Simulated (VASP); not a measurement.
Here is the system:

```
Sr
1.0
    0.00000     2.66609     2.66609
    2.66609     0.00000     2.66609
    2.66609     2.66609     0.00000
Sr
1
Direct
  0.00000   0.00000   0.00000
```

The numbers are results of LDA (Ceperley-Alder, Perdew-Zunger), VASP's LDA PAW potentials (set 64) (plane waves; VASP 6.6.1), not measurements. Settings: 500 eV cut-off, 12×12×12 Γ-centred mesh, first-order Methfessel-Paxton smearing of 0.10 eV, potentials Sr_sv.

Energy and stress use the plane-wave basis of the starting cell.

Question: The ions, cell shape and volume at an external pressure of 10.0 GPa are relaxed. Which structure does the run end with?

Answer: 
```
Sr
1.0
    0.00000     2.53729     2.53729
    2.53729     0.00000     2.53729
    2.53729     2.53729     0.00000
Sr
1
Direct
  0.00000   0.00000   0.00000
```
Space group Fm-3m (225), at a tolerance of 0.03 Å.

Question: How do energy and volume change from the first to the last step?

Answer: The energy (σ→0) changes by +234.9 meV/atom and the volume by -13.8 %, in 4 ionic steps.

```
step  E(σ→0) (eV)  max force (eV/Å)  pressure (GPa)  volume (Å³)
----  -----------  ----------------  --------------  -----------
1         -1.7498             0.000            4.96        37.90
2         -1.4532             0.000           11.05        31.73
3         -1.5068             0.000           10.15        32.54
4         -1.5149             0.000            9.99        32.67
```

The compound is Sr in the fcc structure. This run relaxes it under an external pressure of 10 GPa, where real strontium is bcc, so the fcc cell isn't the stable phase there. Symmetry was kept, so distortions that lower it aren't found.
